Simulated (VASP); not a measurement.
An input for Quantum ESPRESSO's pw.x (written as the equivalent of a VASP run, and not itself run):

```
&CONTROL
  calculation = 'vc-relax'
  pseudo_dir = './pseudo'
  outdir = './out'
  tprnfor = .true.
  tstress = .true.
  nstep = 40
  forc_conv_thr = 0.00039
/
&SYSTEM
  ibrav = 0
  nat = 2
  ntyp = 2
  ecutwfc = 96
  occupations = 'smearing'
  smearing = 'methfessel-paxton'
  degauss = 0.00735
  input_dft = 'pbesol'
  nspin = 2
  starting_magnetization(1) = 0.25
/
&ELECTRONS
  conv_thr = 7.3e-09
  electron_maxstep = 100
/
&IONS
/
&CELL
  press = 20
/
ATOMIC_SPECIES
  Mn 54.938 Mn.upf
  N 14.007 N.upf
CELL_PARAMETERS angstrom
     1.4254016    0.8229562    2.3276579
    -1.4254016    0.8229562    2.3276579
     0.0000000   -1.6459115    2.3276579
ATOMIC_POSITIONS crystal
  Mn   0.7500170  0.7500170  0.7500170
  N    0.2499830  0.2499830  0.2499830
K_POINTS automatic
  14 14 14 0 0 0
```

Question: Translate this input to VASP (INCAR, KPOINTS, POSCAR, choice of POTCAR).

Answer: This is not unique; one that fits is 
File POSCAR:
```
MnN
1
    1.4254015622     0.8229561784     2.3276578721
   -1.4254015622     0.8229561784     2.3276578721
    0.0000000000    -1.6459114843     2.3276579003
Mn N
1 1
Direct
  0.7500170374   0.7500170374   0.7500170373
  0.2499829626   0.2499829626   0.2499829627
```

File KPOINTS:
```
Automatic mesh
0
Gamma
14 14 14
0 0 0
```

**INCAR**
```
# general
SYSTEM   =  MnN
PREC     =  Accurate
ENCUT    =  600   # plane-wave cut-off (eV)
LREAL    =  .FALSE.   # projection in real space or not
LASPH    =  .TRUE.   # aspherical one-centre terms

# electronic loop
EDIFF    =  1E-7   # SCF stop (eV)
NELM     =  100
ALGO     =  Normal   # blocked Davidson
LMAXMIX  =  4   # l cut-off of mixed one-centre charges

# smearing
ISMEAR   =  1
SIGMA    =  0.1

# functional
GGA      =  PS

# spin
ISPIN    =  2
MAGMOM   =  2.5 0.0

# ions
IBRION   =  2   # conjugate gradients
NSW      =  40   # most ionic steps
ISIF     =  3   # ions, shape and volume
EDIFFG   =  -0.01
PSTRESS  =  20   # kbar

# output
LWAVE    =  .FALSE.
LCHARG   =  .FALSE.
LORBIT   =  10
```

POTCAR, in this order: Mn_pv N (PBE.64 set). Program: vasp_std.

What does not carry over: the potentials are each code's own (VASP's PAW set, PseudoDojo norm-conserving files in pw.x), so ENCUT and ecutwfc are chosen apart and not converted; conv_thr bounds pw.x's estimated SCF error, while EDIFF bounds the energy change between steps; starting_magnetization is a fraction of the valence charge and MAGMOM a moment in μB, so they match only roughly; forc_conv_thr acts on force components and is met together with etot_conv_thr.

The structure was generated: MnN was put into the alpha-GeTe type (R3m), which need not be its known phase. It was relaxed first under an external pressure of 2 GPa. The relaxed cell has space group Fm-3m.
